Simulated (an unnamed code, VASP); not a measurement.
# MgO: VASP beside the unnamed code, part 2 of 2

Wanted: the spread between two codes on one cell, functional and k mesh. The cell is taken from a series of runs on this material, whose earlier steps may have relaxed, scaled, displaced or heated it; both programs get it as it stands.

VASP 6.6.1 and the unnamed code.

So far. Step 2 (unnamed code: single point, HSE06): The run ends at a pressure of -6.42 GPa.

### Step 3. VASP: single point, HSE06

Level of this step: HSE06; plane waves and PAW (Mg, O) (VASP).

The same cell, functional, mesh and smearing now go to VASP, with its own data sets.

Lines of VASP's logs that name or quote its potential files are left out.

The run reads the wave functions of an earlier VASP run, which isn't shown here.

INCAR reads:

```
SYSTEM = MgO
PREC = Accurate
ENCUT = 520
EDIFF = 1E-06
NELM = 100
ISMEAR = -1
SIGMA = 0.02
LREAL = .FALSE.
ALGO = Normal
LHFCALC = .TRUE.
AEXX = 0.25
GGA = PE
HFSCREEN = 0.208
LASPH = .TRUE.
NBANDS = 18
PRECFOCK = Fast
LORBIT = 11
LWAVE = .FALSE.
LCHARG = .FALSE.
KPAR = 8
ISIF = 2
```

POSCAR reads:

```
MgO
1.0
    3.0401487600      0.0000000000      0.0000000000
   -1.5200743800      2.6328460574      0.0000000000
    0.0000000000      0.0000000000      7.2493182197
Mg O
3 3
Direct
    0.0000000000      0.0000000000      0.0000000000
    0.3333333333      0.6666666667      0.3333333333
    0.6666666667      0.3333333333      0.6666666667
    0.0000000000      0.0000000000      0.5000000000
    0.3333333333      0.6666666667      0.8333333333
    0.6666666667      0.3333333333      0.1666666667
```

KPOINTS reads:

```
Automatic mesh
0
Gamma
7 7 3
0 0 0
```

PAW data sets: Mg and O (PBE family, release 64).

Launch:

```console
$ mpirun -np 8 vasp_std
```

Numbers of over 12 decimals in the logs are rounded to 6 here.

Output:

```text
[banner, memory and clock lines left out]
running    8 mpi-ranks, on    1 nodes
 distrk:  each k-point on    1 cores,    8 groups
 distr:  one band on    1 cores,    1 groups

 POSCAR found type information on POSCAR MgO
 POSCAR found :  2 types and       6 ions
|                                                                             |
|           W    W    AA    RRRRR   N    N  II  N    N   GGGG   !!!           |
|           W    W   A  A   R    R  NN   N  II  NN   N  G    G  !!!           |
|           W    W  A    A  R    R  N N  N  II  N N  N  G       !!!           |
|           W WW W  AAAAAA  RRRRR   N  N N  II  N  N N  G  GGG   !            |
|           WW  WW  A    A  R   R   N   NN  II  N   NN  G    G                |
|           W    W  A    A  R    R  N    N  II  N    N   GGGG   !!!           |
|                                                                             |
|     For optimal performance we recommend to set                             |
|       NCORE = 2 up to number-of-cores-per-socket                            |
|     NCORE specifies how many cores store one orbital (NPAR=cpu/NCORE).      |
|     This setting can greatly improve the performance of VASP for DFT.       |
|     The default, NCORE=1 might be grossly inefficient on modern             |
|     multi-core architectures or massively parallel machines. Do your        |
|     Unfortunately you need to use the default for GW and RPA                |
|     calculations (for HF NCORE is supported but not extensively tested      |
|     yet).                                                                   |
|                                                                             |

 LDA part: xc-table for (Slater+PW92), standard interpolation
 found WAVECAR, reading the header
 POSCAR, INCAR and KPOINTS ok, starting setup
 FFT: planning ... GRIDC
 FFT: planning ... GRID_SOFT
 FFT: planning ... GRID
 reading WAVECAR
 the WAVECAR file was read successfully
 initial charge from wavefunction
 entering main loop
       N       E                     dE             d eps       ncg     rms          rms(c)
DAV:   1    -0.425494320288E+02   -0.42549E+02   -0.64800E-01   720   0.674E+00    0.523E-01
DAV:   2    -0.425549341106E+02   -0.55021E-02   -0.15558E-02   924   0.854E-01    0.342E-01
DAV:   3    -0.425531381208E+02    0.17960E-02   -0.14712E-03   956   0.264E-01    0.219E-01
DAV:   4    -0.425527128327E+02    0.42529E-03   -0.26350E-04   916   0.125E-01    0.139E-01
DAV:   5    -0.425525493470E+02    0.16349E-03   -0.52338E-05   890   0.818E-02    0.796E-02
DAV:   6    -0.425524948647E+02    0.54482E-04   -0.25196E-05   856   0.573E-02    0.445E-02
DAV:   7    -0.425524769400E+02    0.17925E-04   -0.67692E-06   906   0.295E-02    0.259E-02
DAV:   8    -0.425524709118E+02    0.60282E-05   -0.24959E-06   708   0.168E-02    0.156E-02
DAV:   9    -0.425524688494E+02    0.20624E-05   -0.10828E-06   450   0.115E-02    0.936E-03
DAV:  10    -0.425524682780E+02    0.57144E-06   -0.35783E-07   470   0.696E-03
   1 F= -.42552468E+02 E0= -.42552468E+02  d E =-.316039E-10
```

OUTCAR, selected parts (step 3):

```text
ion  position               nearest neighbor table
   1  0.000  0.000  0.000-   5 2.13   6 2.13   5 2.13   6 2.13   6 2.13   5 2.13   2 2.99   3 2.99
                             2 2.99   3 2.99   2 2.99   3 2.99
   2  0.333  0.667  0.333-   6 2.13   6 2.13   4 2.13   6 2.13   4 2.13   4 2.13   1 2.99   1 2.99
                             1 2.99   3 2.99   3 2.99   3 2.99
   3  0.667  0.333  0.667-   5 2.13   5 2.13   4 2.13   5 2.13   4 2.13   4 2.13   1 2.99   1 2.99
                             1 2.99   2 2.99   2 2.99   2 2.99
   4  0.000  0.000  0.500-   2 2.13   3 2.13   2 2.13   3 2.13   3 2.13   2 2.13
   5  0.333  0.667  0.833-   3 2.13   3 2.13   1 2.13   3 2.13   1 2.13   1 2.13
   6  0.667  0.333  0.167-   2 2.13   2 2.13   1 2.13   2 2.13   1 2.13   1 2.13

  LATTYP: Found a hexagonal cell.
 ALAT       =     3.0401487600
 C/A-ratio  =     2.3845274662

 Subroutine GETGRP returns: Found 12 space group operations
 (whereof 12 operations were pure point group operations)

The static configuration has the point symmetry D_3d.

 Found     20 irreducible k-points:

   k-points           NKPTS =     20   k-points in BZ     NKDIM =    147   number of bands    NBANDS=     18

   dimension x,y,z NGX =    24 NGY =   24 NGZ =   54
   dimension x,y,z NGXF=    48 NGYF=   48 NGZF=  108

   ENCUT  =  520.0 eV  38.22 Ry    6.18 a.u.   5.65  5.65 13.48*2*pi/ulx,y,z

   NELECT =      24.0000    total number of electrons

 k-points in reciprocal lattice and weights: Automatic mesh
   0.00000000  0.00000000  0.00000000       0.007
   0.14285714  0.00000000  0.00000000       0.041
   0.28571429  0.00000000  0.00000000       0.041
   0.42857143  0.00000000  0.00000000       0.041
   0.14285714  0.14285714  0.00000000       0.041
   0.28571429  0.14285714  0.00000000       0.082
   0.42857143  0.14285714  0.00000000       0.041
   0.28571429  0.28571429  0.00000000       0.041
   0.00000000  0.00000000  0.33333333       0.014
[...]
0.42857143  0.14285714  0.33333333       0.082
   0.28571429  0.28571429  0.33333333       0.082

  exchange ACFDT corr.  =         0.00000000  see jH, gK, PRB 81, 115126

 average (electrostatic) potential at core
       1 -31.1807       2 -31.1807       3 -31.1807       4 -63.6811       5 -63.6811
       6 -63.6811

 E-fermi :   2.2071

 k-point     1 :       0.0000    0.0000    0.0000
  band No.  band energies     occupation
    ...
      8       1.0875      2.00000
      9       1.0875      2.00000
     10       1.6428      2.00000
     11       1.6428      2.00000
     12       1.8277      2.00000
     13       7.7658      0.00000
     14      10.7666      0.00000
     15      10.7666      0.00000
     16      16.0194      0.00000
     17      16.0194      0.00000
    ...

 k-point     2 :       0.1429    0.0000    0.0000
  band No.  band energies     occupation
    ...
      8       0.6982      2.00000
      9       0.8288      2.00000
     10       1.0888      2.00000
     11       1.4811      2.00000
     12       1.6853      2.00000
     13       8.8354      0.00000
     14      11.5754      0.00000
     15      11.6315      0.00000
     16      15.4198      0.00000
     17      15.6229      0.00000
    ...

 k-point     3 :       0.2857    0.0000    0.0000
  band No.  band energies     occupation
    ...
      8       0.2379      2.00000
      9       0.4630      2.00000
     10       0.9126      2.00000
     11       1.1324      2.00000
     12       1.2714      2.00000
     13      10.6630      0.00000
     14      12.7509      0.00000
     15      12.9417      0.00000
     16      14.0616      0.00000
     17      15.2025      0.00000
    ...

  Total       -3.4077003     -3.4077003     -0.6199383      0.0000000     -0.0000000      0.0000000
  in kB      -94.0923908    -94.0923908    -17.1175502      0.0000000     -0.0000000      0.0000000
  external PRESSURE =     -68.4341106 kB  Pullay stress =       0.0000000 kB

  energy-cutoff  :      520.00
  volume of cell :       58.03
      direct lattice vectors                 reciprocal lattice vectors
     3.040148760  0.000000000  0.000000000     0.328931272  0.189908559  0.000000000
    -1.520074380  2.632846057  0.000000000     0.000000000  0.379817117  0.000000000
     0.000000000  0.000000000  7.249318220     0.000000000  0.000000000  0.137944007

 POSITION                                       TOTAL-FORCE (eV/Angst)
 -----------------------------------------------------------------------------------
      0.00000      0.00000      0.00000        -0.000000     -0.000000      0.000000
     -0.00000      1.75523      2.41644         0.000000      0.000000     -0.000000
      1.52007      0.87762      4.83288         0.000000      0.000000     -0.000000
      0.00000      0.00000      3.62466         0.000000      0.000000     -0.000000
     -0.00000      1.75523      6.04110         0.000000      0.000000     -0.000000
      1.52007      0.87762      1.20822         0.000000      0.000000     -0.000000
 -----------------------------------------------------------------------------------
    total drift:                               -0.000021      0.000020     -0.001141

  FREE ENERGIE OF THE ION-ELECTRON SYSTEM (eV)
  ---------------------------------------------------
  free  energy   TOTEN  =       -42.5524682780 eV

  energy  without entropy=      -42.5524682779  energy(sigma->0) =      -42.55246828

 total charge
# of ion       s       p       d       tot
------------------------------------------
    1        0.139   0.166   0.071   0.377
    2        0.139   0.166   0.071   0.377
    3        0.139   0.166   0.071   0.377
    4        1.546   3.565   0.000   5.111
    5        1.546   3.565   0.000   5.111
    6        1.546   3.565   0.000   5.111
--------------------------------------------------
tot          5.053  11.195   0.214  16.462

[... 3 further parts left out ...]
```

The run ends at a pressure of -6.84 GPa.

### Step 4. Comparison

Known differences besides the potentials themselves: exact exchange at q = 0 is treated differently, which shows on coarse meshes; VASP keeps PBE cores, the unnamed code makes them for the functional; the data sets hold 48 valence electrons in the unnamed code (on its PAW soft_1 files) and 24 in VASP; the cutoff is 600 eV in the unnamed code and 520 eV in VASP; VASP takes a coarser grid for exact exchange (PRECFOCK = Fast). Total energies have different zeros and are not compared.

The two programs side by side:

| quantity | unnamed code | VASP | difference |
| --- | --- | --- | --- |
| pressure (GPa) | -6.42 | -6.84 | +0.42 |
| gap on the k mesh (eV) | 5.987 | 5.938 | +0.049 |

A gap on the mesh is an upper bound, since the band edges may lie between its points.

### Step 5. Summary of results

```
difference in gap on the k mesh (single point, HSE06) : 0.049 eV
```

What this shows: The difference in gap on the k mesh is 0.049 eV (single point, HSE06), within the 0.08 eV picked in this series as the mark of a large difference. The data sets hold unlike numbers of valence electrons (48 in the unnamed code and 24 in VASP), so part of the differences may come from the potentials. Such differences can come from data sets, numerical settings and the points named under the comparisons, not from the functional's error against experiment.

[Lines on the potential files, build, host, timing and source positions are cut from VASP's logs without a mark.]

[Logs are printed without paths, hosts, clocks, repeated set-up lines and the standing remarks that a program may print on its own settings, such as how far it seeks lower states.]

[Hosts, paths, dates, database ids (printed as entryN), source tags and the programs' standing remarks are cut or masked in the printed files.]

[VASP runs that did not converge can be left out without a line of their own.]
